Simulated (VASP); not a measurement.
```xyz
4
Lattice="1.7399 -3.0136 0.0000 1.7399 3.0136 0.0000 0.0000 0.0000 5.2488" Properties=species:S:1:pos:R:3 pbc="T T T"
Mn     0.0000     0.0000     2.6244
Mn     0.0000     0.0000     0.0000
As     1.7399     1.0045     1.3122
As     1.7399    -1.0045     3.9366
```
Starting moments (μB, in the order of the record's atoms Mn Mn As As): 1.8 1.8 -0.1 -0.1.

Calculation: LDA (Ceperley-Alder, Perdew-Zunger), VASP's LDA PAW potentials (set 64) (plane waves; VASP). Settings: 400 eV cut-off, 9×9×5 Γ-centred mesh, first-order Methfessel-Paxton smearing of 0.10 eV, potentials Mn_pv As.

Question: Estimate the cell moment, energy per atom (σ→0), band gap (on the k-mesh) with the smallest direct gap where there is one.

Answer: 
| Property | Result |
|---|---|
| band gap (on the k-mesh) | none (metal, semimetal or under 0.01 eV) |
| cell moment | 3.58 μB |
| energy per atom (σ→0) | -7.931 eV/atom |

Question: Give the moment on each site (PAW-sphere projection).

Answer: 
```json
[
 {"site": "Mn1", "moment (μB)": "1.81"},
 {"site": "Mn2", "moment (μB)": "1.81"},
 {"site": "As3", "moment (μB)": "-0.06"},
 {"site": "As4", "moment (μB)": "-0.06"}
]
```

The absolute energy has meaning only against runs of the same code, potentials and settings.

The compound is MnAs in the NiAs type structure. It was relaxed first, which changed the volume by -19 %. The start is the result of an earlier pass.
